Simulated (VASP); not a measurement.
# Li3Ca (Pm-3m) in VASP: relaxation of cell and atoms with PBEsol

Aim: the relaxation of cell and atoms of Li3Ca with PBEsol.

All numbers are computed with VASP 6.6.1; they aren't measurements. Logs are shortened: lines on timing, memory, paths and dates and some standing lists are left out, and cuts for length are marked.

**1. The cell of the first run**

Symmetry: Pm-3m, No. 221, cubic system. The conventional cell has a = 4.750 Å, b = 4.750 Å, c = 4.750 Å, α = 90.00°, β = 90.00°, γ = 90.00°. Within 4.4 Å of Ca (site symmetry m-3m) lie 12 Li at 3.36 Å. Within 4.4 Å of Li (site symmetry 4/mmm) lie 4 Ca at 3.36 Å and 8 Li at 3.36 Å.

**2. Relaxation of cell and atoms, PBEsol**

INCAR reads:

```
SYSTEM = Li3Ca
PREC = Accurate
ENCUT = 750
EDIFF = 1E-7
ISMEAR = -1
SIGMA = 0.05
LREAL = .False.
LASPH = .True.
NELM = 120
ALGO = Normal
ISIF = 3
LWAVE = .False.
LCHARG = .False.
GGA = PS
IBRION = 2
NSW = 80
EDIFFG = -0.03
GGA_COMPAT = .False.
NELMIN = 4
```

KPOINTS reads:

```
Automatic mesh
0
Gamma
  5 5 5
  0 0 0
```

POSCAR reads:

```
Li3Ca
1.0
    4.7500000000      0.0000000000      0.0000000000
    0.0000000000      4.7500000000      0.0000000000
    0.0000000000      0.0000000000      4.7500000000
Ca Li
1 3
Direct
    0.0000000000      0.0000000000      0.0000000000
    0.0000000000      0.5000000000      0.5000000000
    0.5000000000      0.0000000000      0.5000000000
    0.5000000000      0.5000000000      0.0000000000
```

Potentials or basis: VASP PAW PBE potentials, release 64 (Ca_sv, Li_sv).

On the command line:

```bash
cat potpaw_PBE.64/Ca_sv/POTCAR potpaw_PBE.64/Li_sv/POTCAR > POTCAR
mpirun -np 1 vasp_std > vasp.out
```

OUTCAR:

```text
SYSTEM = Li3Ca
   PREC = Accurate
   ENCUT = 750
   EDIFF = 1E-7
   ISMEAR = -1
   LREAL = .False.
   LASPH = .True.
   NELM = 120
   ISIF = 3
   GGA = PS
   IBRION = 2
   NSW = 80
   EDIFFG = -0.03
   NELMIN = 4

 ion  position               nearest neighbor table
   1  0.000  0.000  0.000-
   2  0.000  0.500  0.500-
   3  0.500  0.000  0.500-
   4  0.500  0.500  0.000-

  LATTYP: Found a simple cubic cell.
 ALAT       =     4.7500000000

  Lattice vectors:

 A1 = (   4.7500000000,   0.0000000000,   0.0000000000)
 A2 = (   0.0000000000,   4.7500000000,   0.0000000000)
 A3 = (   0.0000000000,   0.0000000000,   4.7500000000)

Analysis of symmetry for initial positions (statically):
=====================================================================
 Subroutine PRICEL returns:
 Original cell was already a primitive cell.

 Routine SETGRP: Setting up the symmetry group for a
 simple cubic supercell.

 Subroutine GETGRP returns: Found 48 space group operations
 (whereof 48 operations were pure point group operations)
 out of a pool of 48 trial point group operations.

The static configuration has the point symmetry O_h .

Analysis of symmetry for dynamics (positions and initial velocities):
=====================================================================
 Subroutine PRICEL returns:
 Original cell was already a primitive cell.

 Routine SETGRP: Setting up the symmetry group for a
 simple cubic supercell.

 Subroutine GETGRP returns: Found 48 space group operations
 (whereof 48 operations were pure point group operations)
 out of a pool of 48 trial point group operations.

The dynamic configuration has the point symmetry O_h .

 Subroutine INISYM returns: Found 48 space group operations
 (whereof 48 operations are pure point group operations),
 and found     1 'primitive' translations

----------------------------------------------------------------------------------------

                                     Primitive cell

  volume of cell :     107.1719

  direct lattice vectors                    reciprocal lattice vectors
     4.750000000  0.000000000  0.000000000     0.210526316  0.000000000  0.000000000
     0.000000000  4.750000000  0.000000000     0.000000000  0.210526316  0.000000000
     0.000000000  0.000000000  4.750000000     0.000000000  0.000000000  0.210526316

  length of vectors
     4.750000000  4.750000000  4.750000000     0.210526316  0.210526316  0.210526316

  position of ions in fractional coordinates (direct lattice)
     0.000000000  0.000000000  0.000000000
     0.000000000  0.500000000  0.500000000
     0.500000000  0.000000000  0.500000000
     0.500000000  0.500000000  0.000000000

  ion indices of the primitive-cell ions
   primitive index   ion index
                 1           1
                 2           2
                 3           3
                 4           4

----------------------------------------------------------------------------------------

 KPOINTS: Automatic mesh

Automatic generation of k-mesh.
 Grid dimensions read from file:
 generate k-points for:    5    5    5

 Generating k-lattice:

  Cartesian coordinates                     Fractional coordinates (reciprocal lattice)
     0.042105263  0.000000000  0.000000000     0.200000000  0.000000000  0.000000000
     0.000000000  0.042105263  0.000000000     0.000000000  0.200000000  0.000000000
     0.000000000  0.000000000  0.042105263     0.000000000  0.000000000  0.200000000

  Length of vectors
     0.042105263  0.042105263  0.042105263

  Shift w.r.t. Gamma in fractional coordinates (k-lattice)
     0.000000000  0.000000000  0.000000000

 Subroutine IBZKPT returns following result:
 ===========================================

 Found     10 irreducible k-points:

 Following reciprocal coordinates:
            Coordinates               Weight
  0.000000  0.000000  0.000000      1.000000
  0.200000  0.000000  0.000000      6.000000
  0.400000  0.000000  0.000000      6.000000
  0.200000  0.200000  0.000000     12.000000
  0.400000  0.200000  0.000000     24.000000
  0.400000  0.400000  0.000000     12.000000
  0.200000  0.200000  0.200000      8.000000
  0.400000  0.200000  0.200000     24.000000
  0.400000  0.400000  0.200000     24.000000
  0.400000  0.400000  0.400000      8.000000
   k-points           NKPTS =     10   k-points in BZ     NKDIM =     10   number of bands    NBANDS=     13
   number of dos      NEDOS =    301   number of ions     NIONS =      4
   total plane-waves  NPLWV =  74088
   dimension x,y,z NGX =    42 NGY =   42 NGZ =   42
   dimension x,y,z NGXF=    84 NGYF=   84 NGZF=   84
   ions per type =               1   3
   NGX,Y,Z   is equivalent  to a cutoff of  14.70, 14.70, 14.70 a.u.
   NGXF,Y,Z  is equivalent  to a cutoff of  29.40, 29.40, 29.40 a.u.
 SYSTEM =  Li3Ca
   PREC   = accura    normal or accurate (medium, high low for compatibility)
   ISTART =      0    job   : 0-new  1-cont  2-samecut
   ICHARG =      2    charge: 1-file 2-atom 10-const
   ISPIN  =      1    spin polarized calculation?
   LNONCOLLINEAR =      F non collinear calculations
   LSORBIT =      F    spin-orbit coupling
   LASPH  =      T    aspherical Exc in radial PAW
   ENCUT  =  750.0 eV  55.12 Ry    7.42 a.u.  10.61 10.61 10.61*2*pi/ulx,y,z
   NELM   =    120;   NELMIN=  4; NELMDL= -5     # of ELM steps
   EDIFF  = 0.1E-06   stopping-criterion for ELM
   LREAL  =      F    real-space projection
   EDIFFG = -.3E-01   stopping-criterion for IOM
   NSW    =     80    number of steps for IOM
   IBRION =      2    ionic relax: 0-MD 1-quasi-New 2-CG
   NFREE  =      1    steps in history (QN), initial steepest desc. (CG)
   ISIF   =      3    stress and relaxation
   ISYM   =      2    0-nonsym 1-usesym 2-fastsym
   POTIM  = 0.5000    time-step for ionic-motion
   TEBEG  =    0.0;   TEEND  =   0.0 temperature during run
   PSTRESS=    0.0 pullay stress
   NELECT =      19.0000    total number of electrons
   NUPDOWN=      -1.0000    fix difference up-down
   EMIN   =  10.00;   EMAX   =-10.00  energy-range for DOS
   EFERMI =   0.00;   METHOD = LEGACY
   ISMEAR =    -1;   SIGMA  =   0.05  broadening in eV -4-tet -1-fermi 0-gaus
   EFERMI_NEDOS =   21; number of points for ismear=-14 and -15
   IALGO  =     38    algorithm
   IMIX   =      4    mixing-type and parameters
     AMIX     =   0.40;   BMIX     =  1.00
     AMIX_MAG =   1.60;   BMIX_MAG =  1.00
  volume/ion in A,a.u.               =      26.79       180.81
  Fermi-wavevector in a.u.,A,eV,Ry     =   0.919671  1.737926 11.507732  0.845794
  Thomas-Fermi vector in A             =   2.044891
   LORBIT       =      0    0 simple, 1 ext, 2 COOP (PROOUT), +10 PAW based schemes
   GGA     = PS    functional components
   LHFCALC =     F    Hartree Fock is set to
   AEXX    =    0.0000 exact exchange contribution
   IVDW    =     0    specifies the selected vdW correction
   LEPSILON=     F    determine dielectric tensor
   LRPA    =     F    only Hartree local field effects (RPA)
 conjugate gradient relaxation of ions
 non-spin polarized calculation
  energy-cutoff  :      750.00
  volume of cell :      107.17
 maximum number of plane-waves:      5013
   NGX = 21   NGY = 21   NGZ = 21

 number of electron      18.9999985 magnetization

 Free energy of the ion-electron system (eV)
  ---------------------------------------------------
  ext. energy  EPLUGINS =         0.00000000
  ---------------------------------------------------
  free energy    TOTEN  =        -7.76901691 eV

  energy without entropy =       -7.73568185  energy(sigma->0) =       -7.75234938

 E-fermi :   1.0504     XC(G=0):  -7.2318

 val. band max:        0.9838485651   @ k =   0.2000   0.2000   0.0000
 cond. band min:       1.0779813820   @ k =   0.4000   0.4000   0.0000
 fundamental gap:      0.0941328169
 Fermi energy:         1.0504343674

 k-point     1 :       0.0000    0.0000    0.0000
  band No.  band energies     occupation
      1     -45.0132      2.00000
      2     -45.0069      2.00000
      3     -45.0069      2.00000
      4     -40.9283      2.00000
      5     -21.9894      2.00000
      6     -21.9894      2.00000
      7     -21.9894      2.00000
      8      -2.6903      2.00000
      9       1.8924      0.00000
     10       1.8924      0.00000
     11       2.3623      0.00000
     12       2.3623      0.00000
     13       2.3623      0.00000

 k-point     2 :       0.2000    0.0000    0.0000
  band No.  band energies     occupation
      1     -45.0126      2.00000
      2     -45.0074      2.00000
      3     -45.0069      2.00000
      4     -40.9282      2.00000
      5     -21.9924      2.00000
      6     -21.9891      2.00000
      7     -21.9891      2.00000
      8      -2.4521      2.00000
      9       0.8056      1.98518
     10       1.8816      0.00000
     11       2.3027      0.00000
     12       2.3027      0.00000
     13       2.9176      0.00000

 k-point     3 :       0.4000    0.0000    0.0000
  band No.  band energies     occupation
      1     -45.0114      2.00000
      2     -45.0086      2.00000
      3     -45.0069      2.00000
      4     -40.9281      2.00000
      5     -21.9972      2.00000
      6     -21.9887      2.00000
      7     -21.9887      2.00000
      8      -1.7842      2.00000
      9      -0.5438      2.00000
     10       1.8641      0.00000
     11       2.1995      0.00000
     12       2.1995      0.00000
     13       3.7208      0.00000
[... 81 lines left out ...]
 k-point     9 :       0.4000    0.4000    0.2000
  band No.  band energies     occupation
      1     -45.0098      2.00000
      2     -45.0087      2.00000
      3     -45.0083      2.00000
      4     -40.9278      2.00000
      5     -21.9965      2.00000
      6     -21.9964      2.00000
      7     -21.9911      2.00000
      8      -0.6360      2.00000
      9       0.2232      2.00000
     10       0.5708      1.99986
     11       1.1923      0.11065
     12       2.0899      0.00000
     13       2.3808      0.00000

 k-point    10 :       0.4000    0.4000    0.4000
  band No.  band energies     occupation
      1     -45.0093      2.00000
      2     -45.0087      2.00000
      3     -45.0087      2.00000
      4     -40.9276      2.00000
      5     -21.9961      2.00000
      6     -21.9961      2.00000
      7     -21.9961      2.00000
      8       0.0191      2.00000
      9       0.8555      1.96029
     10       0.9268      1.84436
     11       0.9268      1.84436
     12       1.7039      0.00000
     13       1.7039      0.00000

------------------------ aborting loop because EDIFF is reached ----------------------------------------

  FORCE on cell =-STRESS in cart. coord.  units (eV):
  Direction    XX          YY          ZZ          XY          YZ          ZX
  --------------------------------------------------------------------------------------
  -------------------------------------------------------------------------------------
  Total       -0.0719527     -0.0719527     -0.0719527      0.0000000      0.0000000     -0.0000000
  in kB       -1.0756643     -1.0756643     -1.0756643      0.0000000      0.0000000     -0.0000000
  external PRESSURE =      -1.0756643 kB  Pullay stress =       0.0000000 kB

 VOLUME and BASIS-vectors are now :
 -----------------------------------------------------------------------------
  energy-cutoff  :      750.00
  volume of cell :      107.17
      direct lattice vectors                 reciprocal lattice vectors
     4.750000000  0.000000000  0.000000000     0.210526316  0.000000000  0.000000000
     0.000000000  4.750000000  0.000000000     0.000000000  0.210526316  0.000000000
     0.000000000  0.000000000  4.750000000     0.000000000  0.000000000  0.210526316

 POSITION                                       TOTAL-FORCE (eV/Angst)
 -----------------------------------------------------------------------------------
      0.00000      0.00000      0.00000         0.000000      0.000000      0.000000
      0.00000      2.37500      2.37500         0.000000      0.000000      0.000000
      2.37500      0.00000      2.37500         0.000000      0.000000      0.000000
      2.37500      2.37500      0.00000         0.000000      0.000000      0.000000
 -----------------------------------------------------------------------------------
    total drift:                                0.000000      0.000000     -0.000000

  FREE ENERGIE OF THE ION-ELECTRON SYSTEM (eV)
  ---------------------------------------------------
  free  energy   TOTEN  =        -7.7690169120 eV

  energy  without entropy=       -7.7356818479  energy(sigma->0) =       -7.75234938

 reached required accuracy - stopping structural energy minimisation
```

Run time: 23 s. Hardware: 1 thread of Intel Xeon 8481C, shared host; peak memory 0.25 GiB.

What came out:

| Quantity | Value |
| --- | --- |
| Free energy | -7.7690 eV |
| Pressure after relaxing | -0.1 GPa |
| Band gap on the k mesh | zero (an odd number of electrons rules out a gap without spin polarisation) |

Final structure:
```xyz
4
Lattice="4.7500 0.0000 0.0000 0.0000 4.7500 0.0000 0.0000 0.0000 4.7500" Properties=species:S:1:pos:R:3 pbc="T T T"
Ca    0.0000    0.0000    0.0000
Li    0.0000    2.3750    2.3750
Li    2.3750    0.0000    2.3750
Li    2.3750    2.3750    0.0000
```

Levels at points of the mesh, in eV from the Fermi level:
| k point | band 6 | band 7 | band 8 | band 9 | band 10 | band 11 | band 12 | band 13 |
| --- | --- | --- | --- | --- | --- | --- | --- | --- |
| (0.00, 0.00, 0.00) | -23.04 | -23.04 | -3.74 | 0.84 | 0.84 | 1.31 | 1.31 | 1.31 |

Caveat: the relaxation stopped at its first step, so nothing moved; the PAW data sets were made with another functional, which shifts forces and pressure a little.

The gap in the log of VASP goes by the Fermi energy; the results here count the filled bands.